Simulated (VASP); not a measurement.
# HfTePdSeS2 in VASP: single point with LDA

Aim: the single point of HfTePdSeS2 with LDA.

Program: VASP 6.6.1. These are calculated values, not measurements. Logs are shortened: lines on timing, memory, paths and dates and some standing lists are left out, and cuts for length are marked.

## (1) Starting point

The cell holds a slab with vacuum, 6 atoms: a = 3.650 Å, b = 3.650 Å, c = 26.736 Å, α = 90.00°, β = 90.00°, γ = 120.00°.

The cell was built by a generator and needn't be a form met in nature.

## (2) Single point, LDA

INCAR reads:

```
SYSTEM = HfTePdSeS2
PREC = Accurate
ENCUT = 520
EDIFF = 1E-6
ISMEAR = -1
SIGMA = 0.05
LREAL = .FALSE.
LASPH = .TRUE.
NELM = 100
ALGO = Normal
ISIF = 2
LWAVE = .FALSE.
LCHARG = .FALSE.
LDIPOL = .TRUE.
IDIPOL = 3
DIPOL = 0.5 0.5 0.505
GGA = CA
NBANDS = 31
EFIELD = 0.1
```

KPOINTS reads:

```
regular mesh
0
G
  12 12 1
  0 0 0
```

POSCAR reads:

```
HfTePdSeS2
1.0
    3.6500072001      0.0000000000      0.0000000000
   -1.8250036001      3.1609989593      0.0000000000
    0.0000000000      0.0000000000     26.7362420133
Se Hf S Te Pd
1 1 2 1 1
Direct
    0.6666666667      0.3333333333      0.3366494911
    0.0000000000      0.0000000000      0.3962252027
    0.3333333333      0.6666666667      0.4481284044
    0.6666666667      0.3333333333      0.6633761497
    0.0000000000      0.0000000000      0.5635182329
    0.3333333333      0.6666666667      0.6192952776
```

Potentials or basis: VASP PAW LDA potentials, release 64 (Se, Hf_pv, S, Te, Pd).

Command:

```sh
> cat potpaw_LDA.64/Se/POTCAR potpaw_LDA.64/Hf_pv/POTCAR potpaw_LDA.64/S/POTCAR potpaw_LDA.64/Te/POTCAR potpaw_LDA.64/Pd/POTCAR > POTCAR
> mpirun -np 1 vasp_std > vasp.out
```

OUTCAR:

```text
SYSTEM = HfTePdSeS2
   PREC = Accurate
   ENCUT = 520
   EDIFF = 1E-6
   ISMEAR = -1
   LREAL = .FALSE.
   LASPH = .TRUE.
   NELM = 100
   ISIF = 2
   GGA = CA

 ion  position               nearest neighbor table
   1  0.667  0.333  0.337-   2 2.64   2 2.64   2 2.64
   2  0.000  0.000  0.396-   3 2.52   3 2.52   3 2.52   1 2.64   1 2.64   1 2.64
   3  0.333  0.667  0.448-   2 2.52   2 2.52   2 2.52
   4  0.667  0.333  0.663-   6 2.41   6 2.41   6 2.41
   5  0.000  0.000  0.564-   6 2.58   6 2.58   6 2.58
   6  0.333  0.667  0.619-   4 2.41   4 2.41   4 2.41   5 2.58   5 2.58   5 2.58

  LATTYP: Found a hexagonal cell.
 ALAT       =     3.6500072001
 C/A-ratio  =     7.3249833624

  Lattice vectors:

 A1 = (   3.6500072001,   0.0000000000,   0.0000000000)
 A2 = (  -1.8250036001,   3.1609989593,   0.0000000000)
 A3 = (   0.0000000000,   0.0000000000,  26.7362420133)

Analysis of symmetry for initial positions (statically):
=====================================================================
 Subroutine PRICEL returns:
 Original cell was already a primitive cell.

 Routine SETGRP: Setting up the symmetry group for a
 hexagonal supercell.

 Subroutine GETGRP returns: Found  6 space group operations
 (whereof  6 operations were pure point group operations)
 out of a pool of 24 trial point group operations.

The static configuration has the point symmetry C_3v.

Analysis of symmetry for dynamics (positions and initial velocities):
=====================================================================
 An external electric field (EFIELD) may reduce the allowed symmetry operations
 Subroutine PRICEL returns:
 Original cell was already a primitive cell.

 Routine SETGRP: Setting up the symmetry group for a
 hexagonal supercell.

 Subroutine GETGRP returns: Found  6 space group operations
 (whereof  6 operations were pure point group operations)
 out of a pool of 24 trial point group operations.

The dynamic configuration has the point symmetry C_3v.

 Subroutine INISYM returns: Found  6 space group operations
 (whereof  6 operations are pure point group operations),
 and found     1 'primitive' translations

----------------------------------------------------------------------------------------

                                     Primitive cell

  volume of cell :     308.4739

  direct lattice vectors                    reciprocal lattice vectors
     3.650007200  0.000000000  0.000000000     0.273972062  0.158177844  0.000000000
    -1.825003600  3.160998959  0.000000000     0.000000000  0.316355688  0.000000000
     0.000000000  0.000000000 26.736242013     0.000000000  0.000000000  0.037402414

  length of vectors
     3.650007200  3.650007200 26.736242013     0.316355688  0.316355688  0.037402414

  position of ions in fractional coordinates (direct lattice)
     0.666666667  0.333333333  0.336649491
     0.000000000  0.000000000  0.396225203
     0.333333333  0.666666667  0.448128404
     0.666666667  0.333333333  0.663376150
     0.000000000  0.000000000  0.563518233
     0.333333333  0.666666667  0.619295278

  ion indices of the primitive-cell ions
   primitive index   ion index
                 1           1
                 2           2
                 3           3
                 4           4
                 5           5
                 6           6

----------------------------------------------------------------------------------------

 KPOINTS: regular mesh

Automatic generation of k-mesh.
 Grid dimensions read from file:
 generate k-points for:   12   12    1

 Generating k-lattice:

  Cartesian coordinates                     Fractional coordinates (reciprocal lattice)
     0.022831005  0.013181487  0.000000000     0.083333333  0.000000000  0.000000000
     0.000000000  0.026362974  0.000000000     0.000000000  0.083333333  0.000000000
     0.000000000  0.000000000  0.037402414     0.000000000  0.000000000  1.000000000

  Length of vectors
     0.026362974  0.026362974  0.037402414

  Shift w.r.t. Gamma in fractional coordinates (k-lattice)
     0.000000000  0.000000000  0.000000000

 Subroutine IBZKPT returns following result:
 ===========================================

 Found     19 irreducible k-points:

 Following reciprocal coordinates:
            Coordinates               Weight
  0.000000  0.000000  0.000000      1.000000
  0.083333  0.000000  0.000000      6.000000
  0.166667 -0.000000  0.000000      6.000000
  0.250000  0.000000  0.000000      6.000000
  0.333333  0.000000  0.000000      6.000000
  0.416667  0.000000  0.000000      6.000000
[... 11 lines left out ...]
  0.333333  0.250000  0.000000     12.000000
  0.333333  0.333333  0.000000      2.000000
   k-points           NKPTS =     19   k-points in BZ     NKDIM =     19   number of bands    NBANDS=     31
   number of dos      NEDOS =    301   number of ions     NIONS =      6
   total plane-waves  NPLWV = 156800
   dimension x,y,z NGX =    28 NGY =   28 NGZ =  200
   dimension x,y,z NGXF=    56 NGYF=   56 NGZF=  400
   ions per type =               1   1   2   1   1
   NGX,Y,Z   is equivalent  to a cutoff of  12.75, 12.75, 12.44 a.u.
   NGXF,Y,Z  is equivalent  to a cutoff of  25.51, 25.51, 24.87 a.u.
 SYSTEM =  HfTePdSeS2
   PREC   = accura    normal or accurate (medium, high low for compatibility)
   ISTART =      0    job   : 0-new  1-cont  2-samecut
   ICHARG =      2    charge: 1-file 2-atom 10-const
   ISPIN  =      1    spin polarized calculation?
   LNONCOLLINEAR =      F non collinear calculations
   LSORBIT =      F    spin-orbit coupling
   LASPH  =      T    aspherical Exc in radial PAW
   ENCUT  =  520.0 eV  38.22 Ry    6.18 a.u.   6.79  6.79 49.71*2*pi/ulx,y,z
   NELM   =    100;   NELMIN=  2; NELMDL= -5     # of ELM steps
   EDIFF  = 0.1E-05   stopping-criterion for ELM
   LREAL  =      F    real-space projection
   EDIFFG = 0.1E-04   stopping-criterion for IOM
   NSW    =      0    number of steps for IOM
   IBRION =     -1    ionic relax: 0-MD 1-quasi-New 2-CG
   NFREE  =      0    steps in history (QN), initial steepest desc. (CG)
   ISIF   =      2    stress and relaxation
   ISYM   =      2    0-nonsym 1-usesym 2-fastsym
   POTIM  = 0.5000    time-step for ionic-motion
   TEBEG  =    0.0;   TEEND  =   0.0 temperature during run
   PSTRESS=    0.0 pullay stress
   NELECT =      44.0000    total number of electrons
   NUPDOWN=      -1.0000    fix difference up-down
   EMIN   =  10.00;   EMAX   =-10.00  energy-range for DOS
   EFERMI =   0.00;   METHOD = LEGACY
   ISMEAR =    -1;   SIGMA  =   0.05  broadening in eV -4-tet -1-fermi 0-gaus
   EFERMI_NEDOS =   21; number of points for ismear=-14 and -15
   IALGO  =     38    algorithm
   IMIX   =      4    mixing-type and parameters
     AMIX     =   0.40;   BMIX     =  1.00
     AMIX_MAG =   1.60;   BMIX_MAG =  1.00
  volume/ion in A,a.u.               =      51.41       346.95
  Fermi-wavevector in a.u.,A,eV,Ry     =   0.855368  1.616411  9.954759  0.731654
  Thomas-Fermi vector in A             =   1.972106
   LORBIT       =      0    0 simple, 1 ext, 2 COOP (PROOUT), +10 PAW based schemes
   GGA     = CA    functional components
   LHFCALC =     F    Hartree Fock is set to
   AEXX    =    0.0000 exact exchange contribution
   IVDW    =     0    specifies the selected vdW correction
   LEPSILON=     F    determine dielectric tensor
   LRPA    =     F    only Hartree local field effects (RPA)
 non-spin polarized calculation
  energy-cutoff  :      520.00
  volume of cell :      308.47
 maximum number of plane-waves:      8342
 NGX is ok and might be reduce to    28
   NGX = 13   NGY = 13   NGZ = 99

 dipolmoment           0.000000      0.000000     -1.038548 electrons x Angstroem

 number of electron      44.0000001 magnetization

 dipolmoment           0.000000      0.000000      0.118377 electrons x Angstroem

 Free energy of the ion-electron system (eV)
  ---------------------------------------------------
  ext. energy  EPLUGINS =         0.00000000
  ---------------------------------------------------
  free energy    TOTEN  =       -39.30318270 eV

  energy without entropy =      -39.29349990  energy(sigma->0) =      -39.29834130

 E-fermi :  -0.8665     XC(G=0):  -4.8869

 val. band max:       -0.9142429538   @ k =   0.0833   0.0000   0.0000
 cond. band min:      -0.8598491985   @ k =   0.0000   0.0000   0.0000
 fundamental gap:      0.0543937554
 Fermi energy:        -0.8665093278

 k-point     1 :       0.0000    0.0000    0.0000
  band No.  band energies     occupation
      1     -32.3006      2.00000
      2     -32.2096      2.00000
      3     -32.2096      2.00000
      4     -14.9137      2.00000
      5     -14.5461      2.00000
      6     -13.5908      2.00000
[... 23 lines left out ...]
     30       3.8180      0.00000
     31       4.0886      0.00000

 k-point     2 :       0.0833    0.0000    0.0000
  band No.  band energies     occupation
      1     -32.2979      2.00000
      2     -32.2227      2.00000
      3     -32.2125      2.00000
      4     -14.8331      2.00000
      5     -14.4679      2.00000
      6     -13.5874      2.00000
[... 23 lines left out ...]
     30       3.7656      0.00000
     31       4.4708      0.00000

 k-point     3 :       0.1667   -0.0000    0.0000
  band No.  band energies     occupation
      1     -32.2908      2.00000
      2     -32.2580      2.00000
      3     -32.2205      2.00000
      4     -14.6056      2.00000
      5     -14.2447      2.00000
      6     -13.5771      2.00000
[... 533 lines left out ...]
     30       4.9521      0.00000
     31       5.7281      0.00000

 k-point    19 :       0.3333    0.3333    0.0000
  band No.  band energies     occupation
      1     -32.3439      2.00000
      2     -32.3391      2.00000
      3     -32.2561      2.00000
      4     -13.5005      2.00000
      5     -13.3151      2.00000
      6     -13.1078      2.00000
[... 23 lines left out ...]
     30       5.0801      0.00000
     31       5.7285      0.00000

------------------------ aborting loop because EDIFF is reached ----------------------------------------

 vacuum level on the upper side and lower side of the slab       (xc-potential included)        -0.588         0.208

  FORCE on cell =-STRESS in cart. coord.  units (eV):
  Direction    XX          YY          ZZ          XY          YZ          ZX
  --------------------------------------------------------------------------------------
  -------------------------------------------------------------------------------------
  Total        0.0205861      0.0205861     -0.0738303     -0.0000000      0.0000000     -0.0000000
  in kB        0.1069218      0.1069218     -0.3834661     -0.0000000      0.0000000     -0.0000000
  external PRESSURE =      -0.0565408 kB  Pullay stress =       0.0000000 kB

 VOLUME and BASIS-vectors are now :
 -----------------------------------------------------------------------------
  energy-cutoff  :      520.00
  volume of cell :      308.47
      direct lattice vectors                 reciprocal lattice vectors
     3.650007200  0.000000000  0.000000000     0.273972062  0.158177844  0.000000000
    -1.825003600  3.160998959  0.000000000     0.000000000  0.316355688  0.000000000
     0.000000000  0.000000000 26.736242013     0.000000000  0.000000000  0.037402414

 POSITION                                       TOTAL-FORCE (eV/Angst)
 -----------------------------------------------------------------------------------
      1.82500      1.05367      9.00074         0.000000     -0.000000      0.011165
      0.00000      0.00000     10.59357         0.000000     -0.000000      0.017951
     -0.00000      2.10733     11.98127        -0.000000     -0.000000     -0.029265
      1.82500      1.05367     17.73619         0.000000     -0.000000      0.000431
      0.00000      0.00000     15.06636         0.000000      0.000000     -0.012479
     -0.00000      2.10733     16.55763        -0.000000      0.000000      0.012196
 -----------------------------------------------------------------------------------
    total drift:                                0.000000     -0.000000     -0.001978

  FREE ENERGIE OF THE ION-ELECTRON SYSTEM (eV)
  ---------------------------------------------------
  free  energy   TOTEN  =       -39.3031826970 eV

  energy  without entropy=      -39.2934998952  energy(sigma->0) =      -39.29834130

 vacuum level on the upper side and lower side of the slab         4.283         5.044
```

Wall time 5.5 min (1 thread of Intel Xeon 6975P-C (Granite Rapids), shared host); peak memory 0.49 GiB.

Results:

| Quantity | Value |
| --- | --- |
| Free energy | -39.3032 eV |
| Largest force | 0.029 eV/Å |
| Band gap on the k mesh | none (metal or under the smearing width) |

Forces in eV/Å, atoms in the order of the input:
```
Se   0.000  0.000  0.011
Hf   0.000  0.000  0.018
S    0.000  0.000 -0.029
S    0.000  0.000  0.000
Te   0.000  0.000 -0.012
Pd   0.000  0.000  0.012
```

Levels at points of the mesh, in eV from the Fermi level:
| k point | band 20 | band 21 | band 22 | band 23 | band 24 | band 25 |
| --- | --- | --- | --- | --- | --- | --- |
| (0.00, 0.00, 0.00) | -0.61 | 0.01 | 0.01 | 0.89 | 0.89 | 1.57 |
| (0.50, 0.00, 0.00) | -1.99 | -1.76 | -1.69 | 0.02 | 1.45 | 1.83 |

The run has no spin-orbit coupling, so splittings on Hf, Te are missing.
